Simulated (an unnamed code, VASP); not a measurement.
# SnO2: VASP beside the unnamed code

Aim: how closely do two programs agree when they are given the same cell, functional and k mesh? The cell is taken from a series of runs on this material, whose earlier steps may have relaxed, scaled, displaced or heated it; both programs get it as it stands.

Main program and level: unnamed code; plane waves, with VASP 6.6.1 beside it; HSE06.

## Step 1: Set-up

The cell holds 3 atoms: 1 Sn and 2 O. Its edges and angles: a = 3.191 Å, b = 3.191 Å, c = 27.200 Å, α = 90.0°, β = 90.0°, γ = 120.0°. Vacuum lies along c.

Coordinates:

```xyz
3
Lattice="3.1913 0.0000 0.0000 -1.5957 2.7638 0.0000 0.0000 0.0000 27.2000" Properties=species:S:1:pos:R:3
Sn    0.0000    0.0000   13.6000
O     0.0000    1.8425   14.6054
O     1.5957    0.9213   12.5946
```

## Step 2: VASP: single point, HSE06

With cell and atoms fixed, the geometry can't cause a difference; cores, projectors, grids and the points listed under the comparison can.

Lines of VASP's logs that name or quote its potential files are left out.

The run reads the wave functions of an earlier VASP run, which isn't shown here.

Contents of INCAR:

```
SYSTEM = SnO2
PREC = Accurate
ENCUT = 520
EDIFF = 1E-06
NELM = 100
ISMEAR = 0
SIGMA = 0.01
LREAL = .FALSE.
ALGO = Normal
LHFCALC = .TRUE.
AEXX = 0.25
GGA = PE
HFSCREEN = 0.208
LASPH = .TRUE.
NBANDS = 19
PRECFOCK = Fast
LORBIT = 11
LWAVE = .FALSE.
LCHARG = .FALSE.
KPAR = 4
NCORE = 2
ISIF = 2
LDIPOL = .TRUE.
IDIPOL = 3
DIPOL = 0.5 0.5 0.5
LVHAR = .TRUE.
```

Contents of POSCAR:

```
SnO2
1.0
    3.1913106965      0.0000000000      0.0000000000
   -1.5956553482      2.7637561345      0.0000000000
    0.0000000000      0.0000000000     27.2000000000
Sn O
1 2
Direct
    0.0000000000      0.0000000000      0.5000000000
    0.3333333333      0.6666666667      0.5369635201
    0.6666666667      0.3333333333      0.4630364799
```

Contents of KPOINTS:

```
Automatic mesh
0
Gamma
6 6 1
0 0 0
```

PAW data sets: Sn_d and O (PBE family, release 64).

On the command line:

```bash
$ mpirun -np 8 vasp_std
```

Numbers of over 12 decimals in the logs are rounded to 6 here.

Log:

```text
[banner, memory and clock lines left out]
running    8 mpi-ranks, on    1 nodes
 distrk:  each k-point on    2 cores,    4 groups
 distr:  one band on    2 cores,    1 groups

 POSCAR found type information on POSCAR SnO
 POSCAR found :  2 types and       3 ions
 LDA part: xc-table for (Slater+PW92), standard interpolation
 found WAVECAR, reading the header
 POSCAR, INCAR and KPOINTS ok, starting setup
 FFT: planning ... GRIDC
 FFT: planning ... GRID_SOFT
 FFT: planning ... GRID
 reading WAVECAR
 the WAVECAR file was read successfully
 initial charge from wavefunction
 entering main loop
       N       E                     dE             d eps       ncg     rms          rms(c)
DAV:   1    -0.230495363033E+02   -0.23050E+02   -0.69377E-01   341   0.819E+00    0.992E-01
DAV:   2    -0.230591214746E+02   -0.95852E-02   -0.48008E-02   371   0.212E+00    0.830E-01
DAV:   3    -0.230568817030E+02    0.22398E-02   -0.57208E-03   397   0.919E-01    0.554E-01
DAV:   4    -0.230564408349E+02    0.44087E-03   -0.11691E-03   381   0.295E-01    0.326E-01
DAV:   5    -0.230562286456E+02    0.21219E-03   -0.17038E-04   346   0.144E-01    0.188E-01
DAV:   6    -0.230561686404E+02    0.60005E-04   -0.51520E-05   341   0.741E-02    0.111E-01
DAV:   7    -0.230561500143E+02    0.18626E-04   -0.10547E-05   389   0.409E-02    0.666E-02
DAV:   8    -0.230561447498E+02    0.52645E-05   -0.44281E-06   383   0.267E-02    0.401E-02
DAV:   9    -0.230561433883E+02    0.13615E-05   -0.10622E-06   283   0.138E-02    0.239E-02
DAV:  10    -0.230561431628E+02    0.22543E-06   -0.62276E-07   231   0.884E-03
   1 F= -.23056143E+02 E0= -.23056143E+02  d E =-.347565E-89
```

Hardware: 8 MPI ranks of AMD EPYC 7R43 (Zen 3), shared host.

From OUTCAR (step 2):

```text
ion  position               nearest neighbor table
   1  0.000  0.000  0.500-   2 2.10   3 2.10   2 2.10   3 2.10   3 2.10   2 2.10
   2  0.333  0.667  0.537-   1 2.10   1 2.10   1 2.10
   3  0.667  0.333  0.463-   1 2.10   1 2.10   1 2.10

  LATTYP: Found a hexagonal cell.
 ALAT       =     3.1913106965
 C/A-ratio  =     8.5231438073

 Subroutine GETGRP returns: Found 12 space group operations
 (whereof 12 operations were pure point group operations)

The static configuration has the point symmetry D_3d.

 Found      7 irreducible k-points:

   k-points           NKPTS =      7   k-points in BZ     NKDIM =     36   number of bands    NBANDS=     19

   dimension x,y,z NGX =    24 NGY =   24 NGZ =  210
   dimension x,y,z NGXF=    48 NGYF=   48 NGZF=  420

   ENCUT  =  520.0 eV  38.22 Ry    6.18 a.u.   5.93  5.93 50.57*2*pi/ulx,y,z

   NELECT =      26.0000    total number of electrons

 k-points in reciprocal lattice and weights: Automatic mesh
   0.00000000  0.00000000  0.00000000       0.028
   0.16666667 -0.00000000  0.00000000       0.167
   0.33333333 -0.00000000  0.00000000       0.167
   0.50000000 -0.00000000  0.00000000       0.083
   0.16666667  0.16666667  0.00000000       0.167
   0.33333333  0.16666667  0.00000000       0.333
   0.33333333  0.33333333  0.00000000       0.056

  exchange ACFDT corr.  =         0.00000000  see jH, gK, PRB 81, 115126

 dipolmoment           0.000000      0.000000     -0.000000 electrons x Angstroem

 average (electrostatic) potential at core
       1-105.3932       2 -73.4600       3 -73.4600

 E-fermi :  -7.4221

 k-point     1 :       0.0000    0.0000    0.0000
  band No.  band energies     occupation
    ...
      9      -8.6233      2.00000
     10      -8.6232      2.00000
     11      -8.1509      2.00000
     12      -8.1324      2.00000
     13      -8.1324      2.00000
     14      -3.1415      0.00000
     15       0.0699      0.00000
     16       1.9308      0.00000
     17       1.9615      0.00000
     18       2.2588      0.00000
    ...

 k-point     2 :       0.1667   -0.0000    0.0000
  band No.  band energies     occupation
    ...
      9      -9.8596      2.00000
     10      -9.2620      2.00000
     11      -8.6626      2.00000
     12      -7.9006      2.00000
     13      -7.7884      2.00000
     14      -1.8733      0.00000
     15       0.9711      0.00000
     16       2.4046      0.00000
     17       2.5466      0.00000
     18       2.7591      0.00000
    ...

 k-point     3 :       0.3333   -0.0000    0.0000
  band No.  band energies     occupation
    ...
      9     -11.3088      2.00000
     10     -10.1399      2.00000
     11      -8.8683      2.00000
     12      -7.7777      2.00000
     13      -7.6949      2.00000
     14      -0.2353      0.00000
     15       1.6895      0.00000
     16       3.6844      0.00000
     17       4.1450      0.00000
     18       4.3438      0.00000
    ...

  Total       -0.6632505     -0.6632505     -0.8357837     -0.0000000      0.0000000      0.0000000
  in kB       -4.4294568     -4.4294568     -5.5817034     -0.0000000      0.0000000      0.0000000
  external PRESSURE =      -4.8135390 kB  Pullay stress =       0.0000000 kB

  energy-cutoff  :      520.00
  volume of cell :      239.90
      direct lattice vectors                 reciprocal lattice vectors
     3.191310696  0.000000000  0.000000000     0.313350875  0.180913212  0.000000000
    -1.595655348  2.763756134  0.000000000     0.000000000  0.361826424  0.000000000
     0.000000000  0.000000000 27.200000000     0.000000000  0.000000000  0.036764706

 POSITION                                       TOTAL-FORCE (eV/Angst)
 -----------------------------------------------------------------------------------
      0.00000      0.00000     13.60000         0.000000      0.000000      0.000000
     -0.00000      1.84250     14.60541         0.000000      0.000000     -0.390344
      1.59566      0.92125     12.59459        -0.000000     -0.000000      0.390344
 -----------------------------------------------------------------------------------
    total drift:                                0.000000     -0.000000     -0.000000

  FREE ENERGIE OF THE ION-ELECTRON SYSTEM (eV)
  ---------------------------------------------------
  free  energy   TOTEN  =       -23.0561431628 eV

  energy  without entropy=      -23.0561431628  energy(sigma->0) =      -23.05614316

 vacuum level on the upper side and lower side of the slab         2.075         2.075

 total charge
# of ion       s       p       d       tot
------------------------------------------
    1        0.884   1.076  10.351  12.311
    2        1.576   3.472   0.000   5.048
    3        1.576   3.472   0.000   5.048
--------------------------------------------------
tot          4.036   8.020  10.351  22.407

[... 3 further parts left out ...]
```

## Step 3: unnamed code: single point, HSE06

The unnamed code runs on its PAW soft_1 files.

The same cell, functional and mesh now go to the unnamed code, which takes its cutoff from its data sets.

Contents of input.yaml:

```yaml
crystal:
  lattice:
    - [3.1913106965, 0.0, 0.0]
    - [-1.5956553482, 2.7637561345, 0.0]
    - [0.0, 0.0, 27.2]
  atoms:
    - { symbol: Sn, position: [0.0, 0.0, 0.5] }
    - { symbol: O, position: [0.3333333333, 0.6666666667, 0.5369635201] }
    - { symbol: O, position: [0.6666666667, 0.3333333333, 0.4630364799] }
  periodic: [true, true, false]
kpoints:
  mp_grid: { grid: [6, 6, 1] }
  band_path:
    path:
      - [0.0, 0.0, 0.0]
      - [0.5, 0.0, 0.0]
      - [0.3333333333, 0.3333333333, 0.0]
      - [0.2333333333, 0.2333333333, 0.0]
      - [0.05, 0.0, 0.0]
    npoints: 1
hamiltonian:
  xc: hse06
  pseudopotentials: { kind: paw, paw: { folder: soft_1 } }
scf:
  occupations: { method: fixed }
  n_extra_bands: 5
  convergence: { dr2_threshold: 1.0e-10 }
output:
  eigenvalues: true
  write_density: true
  write_potential: true
  elf: true
  volumetric_format: npy
```

On the command line:

```bash
$ dft run input.yaml --threads 4 --pin off --max-ram 17510MiB --backend cpu --events-out ev --progress --plain --runs-dir out
```

Log:

```text
scf.n_extra_bands = 5 over 13 filled bands (N_el = 26.0): the run solves 18 bands
Engine: dft, aarch64-unknown-linux-gnu
Pseudopotentials: kind: paw
Pseudopotential: Sn, paw, valence charge 14, recommended cutoff 420 eV (normal), soft_1/Sn.paw
Pseudopotential: O, paw, valence charge 6, recommended cutoff 420 eV (normal), soft_1/O.paw
Functional definition: HSE06
  parameter a = 0.25
  parameter omega = 0.11/bohr
  exchange = pbe_x - a*pbe_x_sr(omega) + a*exact_x_sr(omega)
  correlation = pbe_c
davidson cushion auto → on  (no smearing: the cushion is to keep the highest requested band from converging to the state above it; pin scf.eigensolver.cushion to override)
Crystal: 3 atoms, lattice volume = 239.904 Å³
Basis set: ecut = 420 eV, 4759 PW (Γ)
Bands: 18, of which v1, the nominal top of the filled ones, is band 13 counted from 1 (12 counted from 0)
Symmetry: 12 space group operations
Space group: P-3m1 (ITA 164), of the structure as read, at distance tolerance 6.2e-5 Å
k-points: 7 of 36
Non-local potential: Sn, projectors of the file, l = 0: 2, l = 1: 2, l = 2: 2, l = 3: 1
Non-local potential: O, projectors of the file, l = 0: 2, l = 1: 2, l = 2: 1
PAW form: soft (Blöchl's): semilocal exchange-correlation on the pseudo side does not see the compensation charge
PAW frozen core: Sn, regenerated for the run's functional, and the local potential with it (the file was generated under x = pbe(κ = 0.804, μ = 0.219515), c = pbe(β = 0.066725))
PAW frozen core: O, regenerated for the run's functional, and the local potential with it (the file was generated under x = pbe(κ = 0.804, μ = 0.219515), c = pbe(β = 0.066725))
PAW one-centre angular grid: Sn, 590 points (default); XC on 64 Gauss nodes
PAW one-centre angular grid: O, 110 points (default); XC on 96 Gauss nodes
Initial density: superposition of atomic densities (neutral atoms: chi_scale 0, normalization atom)
Initial wavefunctions: pseudopotential atomic-orbital guess
Functional: x = pbe(κ = 0.804, μ = 0.219515), c = pbe(β = 0.066725), warm-up for x = pbe(κ = 0.804, μ = 0.219515) + 0.25 (exact − pbe) at short range (hse, ω = 0.207870 Å⁻¹), c = pbe(β = 0.066725); HSE06 as pw.x's `hse` composes it (authors' and Libxc's form: `xc: wpbeh`)
iter 1 solved again at ethr=4.10e-2 eV; its pass at ethr=1.00e-1 eV (dr2=1.07e1 eV) is discarded
SCF iter   1: F=—  HF=-7161.556919 eV  |F-HF|=—  |Δ(HF+E_count)|=         —  Δρ=6.53e-2  dr2=1.06e1  ethr=4.10e-2  ⟨swp⟩=3.6  Hψ=725  notcnv=0
preconditioner: auto → none  [insulator: Δε(μ)=4.593 eV  Ē_g=20.198 eV  n_scr=16 (ndim 8)  ℏωp=12.2 eV  f_vac=0.798]
SCF iter   2: F=—  HF=-7159.447539 eV  |F-HF|=—  |Δ(HF+E_count)|=    2.11e0  Δρ=4.60e-2  dr2=3.08e0  ethr=4.08e-2  ⟨swp⟩=5.0  Hψ=379  notcnv=0  defer=4
iter 3 solved again at ethr=4.27e-4 eV; its pass at ethr=1.18e-2 eV (dr2=1.11e-1 eV) is discarded
SCF iter   3: F=—  HF=-7158.611762 eV  |F-HF|=—  |Δ(HF+E_count)|=   8.36e-1  Δρ=1.01e-2  dr2=1.14e-1  ethr=4.27e-4  ⟨swp⟩=4.7  Hψ=677  notcnv=0  defer=11
SCF iter   4: F=-7158.603166 eV  HF=-7158.603616 eV  |F-HF|=4.49e-4  |Δ(HF+E_count)|=   8.15e-3  Δρ=7.29e-4  dr2=5.91e-4  ethr=4.27e-4  ⟨swp⟩=2.1  Hψ=601  notcnv=0  defer=1
SCF 1 stopped early in 4 iterations: F = -7158.603166 eV  dr2 = 5.91e-4
  greatest PAW one-centre occupation: 0.996 electrons in one spin orbital (limit 2), on the Sn atom at site 0 (counted from 0), in its partial waves of l = 2
Initial density: handed on by an earlier stage of this run
Initial wavefunctions: those handed on with the density
Functional: x = pbe(κ = 0.804, μ = 0.219515) + 0.25 (exact − pbe) at short range (hse, ω = 0.207870 Å⁻¹), c = pbe(β = 0.066725); HSE06 as pw.x's `hse` composes it (authors' and Libxc's form: `xc: wpbeh`)
Exchange kernel: α = 0.2500, screened, ω = 0.2079 Å⁻¹, Wigner–Seitz truncation, v(0) = 1044.5470 eV·Å³, q-mesh 6×6×1, nearest image of the exchange supercell L = 19.15 Å, pair-density grid 15×15×128, without the augmentation charges, whose exchange is taken in its separable form by FFT convolution over the k-point mesh (sized by the pseudopotential files, 20×20×192 at the most), smooth part of the exact exchange by density-matrix convolution
Frozen-core exchange: fock
SCF iter   1: F=—  HF=-7162.232676 eV  |F-HF|=—  |Δ(HF+E_count)|=         —  Δρ=3.47e-3  dr2=2.51e-2  ethr=2.27e-5  ⟨swp⟩=13.7  Hψ=705  notcnv=0
preconditioner: auto → none  [insulator: Δε(μ)=4.446 eV  Ē_g=22.339 eV  n_scr=16 (ndim 8)  ℏωp=12.2 eV  f_vac=0.814]
SCF iter   2: F=—  HF=-7162.224337 eV  |F-HF|=—  |Δ(HF+E_count)|=   8.34e-3  Δρ=5.87e-4  dr2=2.22e-3  ethr=2.27e-5  ⟨swp⟩=4.1  Hψ=377  notcnv=0  defer=1
SCF iter   3: F=—  HF=-7162.237055 eV  |F-HF|=—  |Δ(HF+E_count)|=   1.27e-2  Δρ=5.90e-4  dr2=6.56e-4  ethr=1.85e-6  ⟨swp⟩=5.4  Hψ=542  notcnv=0  defer=7
SCF iter   4: F=—  HF=-7162.236847 eV  |F-HF|=—  |Δ(HF+E_count)|=   2.08e-4  Δρ=6.85e-5  dr2=2.68e-5  ethr=1.85e-6  ⟨swp⟩=3.6  Hψ=306  notcnv=0  defer=2
SCF iter   5: F=-7162.237016 eV  HF=-7162.237018 eV  |F-HF|=2.48e-6  |Δ(HF+E_count)|=   1.71e-4  Δρ=6.03e-5  dr2=5.54e-6  ethr=2.00e-8  ⟨swp⟩=7.0  Hψ=585  notcnv=0  defer=7
SCF 2 stopped early in 5 iterations: F = -7162.237016 eV  dr2 = 5.54e-6
hybrid outer 1: dexx = +1.369e-2 eV, tail = 5.47e-5 eV
Exchange kernel: α = 0.2500, screened, ω = 0.2079 Å⁻¹, Wigner–Seitz truncation, v(0) = 1044.5470 eV·Å³, q-mesh 6×6×1, nearest image of the exchange supercell L = 19.15 Å, pair-density grid 15×15×128, without the augmentation charges, whose exchange is taken in its separable form by FFT convolution over the k-point mesh (sized by the pseudopotential files, 20×20×192 at the most), smooth part of the exact exchange by density-matrix convolution
Frozen-core exchange: fock
SCF iter   1: F=—  HF=-7162.236602 eV  |F-HF|=—  |Δ(HF+E_count)|=         —  Δρ=2.09e-5  dr2=6.43e-7  ethr=1.05e-6  ⟨swp⟩=5.0  Hψ=314  notcnv=0
preconditioner: auto → none  [insulator: Δε(μ)=4.445 eV  Ē_g=22.367 eV  n_scr=16 (ndim 8)  ℏωp=12.2 eV  f_vac=0.815]
SCF iter   2: F=—  HF=-7162.236604 eV  |F-HF|=—  |Δ(HF+E_count)|=   1.62e-6  Δρ=9.26e-6  dr2=1.22e-7  ethr=2.05e-9  ⟨swp⟩=6.6  Hψ=562  notcnv=0  defer=6
iter 3 solved again at ethr=3.34e-11 eV; its pass at ethr=4.03e-10 eV (dr2=8.68e-9 eV) is discarded
SCF iter   3: F=—  HF=-7162.236604 eV  |F-HF|=—  |Δ(HF+E_count)|=   1.06e-9  Δρ=3.55e-6  dr2=1.59e-8  ethr=3.34e-11  ⟨swp⟩=4.3  Hψ=657  notcnv=0  defer=5
SCF iter   4: F=—  HF=-7162.236604 eV  |F-HF|=—  |Δ(HF+E_count)|=   7.69e-8  Δρ=1.41e-6  dr2=2.07e-9  ethr=3.34e-11  ⟨swp⟩=6.0  Hψ=504  notcnv=0  defer=7
SCF iter   5: F=—  HF=-7162.236604 eV  |F-HF|=—  |Δ(HF+E_count)|=  6.05e-10  Δρ=1.66e-7  dr2=1.57e-10  ethr=6.88e-12  ⟨swp⟩=4.1  Hψ=392  notcnv=0  defer=4
SCF iter   6: F=-7162.236604 eV  HF=-7162.236604 eV  |F-HF|=1.82e-12  |Δ(HF+E_count)|=   1.13e-9  Δρ=1.64e-7  dr2=2.42e-11  ethr=1.00e-12  ⟨swp⟩=11.0  Hψ=521  notcnv=1  reapply=1
SCF 3 converged in 6 iterations: F = -7162.236604 eV  dr2 = 2.42e-11
hybrid outer 2: dexx = +8.349e-7 eV, tail = 1.26e-8 eV, Δε = 3.94e-3 eV (about 8.59e-5 eV left of the loop's levels)
NSCF: frozen V_eff on 5 k-points
WARN: The output density's exchange-correlation potential varies sharply where the density is thin. Do not read a vacuum level from v_tot or v_xc, or from such a field of the output density. On a cell that repeats whose density bears no net charge and no dipole along the vacuum's axis use v_es (v_loc + v_h of the components); under efield.dipole_correction with no amplitude use v_es + v_field, which holds any externa [...]
hybrid SCF converged: 2 outer / 11 inner (+4 warm-up), last move |dexx| = 8.35e-7 eV, tail = 1.26e-8 eV
Stability not checked: this state was not tested for a lower state beside it, because the functional holds exact exchange (a hybrid, or Hartree-Fock), whose exchange loop this test does not read (fock_operator; see scf.lower_state_search)
Free energy (F): -7162.236604 eV
Frozen-core exchange: fock
Harris-Foulkes:  -7162.236604 eV  (|F-HF|=1.82e-12)
Internal energy: -7162.236604 eV  (E = F + TS)
E sigma→0 (E₀):  -7162.236604 eV
Fermi energy:    -9.627176 eV
--- Per-component energies (eV) ---
  E_band       = -557.087294
  E_kinetic    = 508.637810
  E_local      = -42017.550181  (includes V_loc(G=0)·N_el)
  E_nonlocal   = 244.570695
  E_hartree    = 20719.100892
  E_xc         = -214.889679
  E_vxc        = -209.101067  (∫ρ·V_xc dr)
  E_exx        = -75.603885  (= α·E_x^exact, valence–valence)
  E_paw        = -4680.745170  (= ΣΔE_a)
  E_vpaw       = -370.639733  (= ΣTr[D̂ρ^β])
  E_aug_tail   = 0.001854  (compensation charges beyond the density's cutoff)
  E_ewald      = 18354.035504
  E_core_change = 0.205557  (= ΣΔE_core)
  E_smearing   = -0.000000  (= −TS)
  E_closure    = -0.000000  (closes the sum)
  Σ components = -7162.236604   (vs F -7162.236604, Δ=6.37e-12)
--- Band table (eV; the first three rows and the last of 7) ---
  k-point 0: bands = [... 9 lower, -10.6804, -10.2102, -10.1826, -10.1826, -5.1822, -1.9894, -0.0930, -0.0897, ... 1 higher]
  k-point 1: bands = [... 9 lower, -11.3154, -10.7157, -9.9545, -9.8529, -3.9194, -1.0890, 0.3628, 0.4955, ... 1 higher]
  k-point 2: bands = [... 9 lower, -12.1923, -10.9312, -9.8329, -9.7596, -2.2806, -0.3614, 1.6198, 2.1046, ... 1 higher]
  k-point 6: bands = [... 9 lower, -13.3324, -12.2157, -9.7366, -9.7366, -0.9744, 2.5212, 3.0293, 3.0293, ... 1 higher]
  the weakly bound empty levels are not read free of the cell's end (exact_exchange)
```

Wall time 41 s (4 threads of Arm Neoverse V1, shared host); peak memory 2.6 GiB.

In the SCF lines HF is the Harris–Foulkes energy and dr2 the Hartree energy of the density residual, in eV; the loop may stop once dr2 is under the threshold and the program's other checks hold. Hψ counts applications of the Hamiltonian.

## Step 4: Comparison

Known differences besides the potentials themselves: exact exchange at q = 0 is treated differently, which shows on coarse meshes; VASP keeps PBE cores, the unnamed code makes them for the functional; fixed occupations in the unnamed code, narrow Gaussian smearing in VASP; the unnamed code cuts the interaction across the vacuum, VASP repeats the sheet with a dipole correction (LDIPOL); the cutoff is 420 eV in the unnamed code and 520 eV in VASP; VASP takes a coarser grid for exact exchange (PRECFOCK = Fast). Total energies have different zeros and are not compared.

The two programs side by side:

```
              quantity  unnamed  VASP  difference
gap on the k mesh (eV)   4.445  4.422      +0.023
```

A gap on the mesh is an upper bound, since the band edges may lie between its points. Where the cell holds vacuum, a pressure given here is an average over it and none of the material.

## Step 5: Summary of results

* difference in gap on the k mesh (single point, HSE06): 0.023 eV

What this shows: The difference in gap on the k mesh is 0.023 eV (single point, HSE06), within the 0.08 eV picked in this series as the mark of a large difference. How closely two codes agree says nothing of how well the functional describes the real material.

[Lines on the potential files, build, host, timing and source positions are cut from VASP's logs without a mark.]

[Logs are printed without paths, hosts, clocks, repeated set-up lines and the standing remarks that a program may print on its own settings, such as how far it seeks lower states.]

[Hosts, paths, dates, database ids (printed as entryN), source tags and the programs' standing remarks are cut or masked in the printed files.]

[VASP runs that did not converge can be left out without a line of their own.]
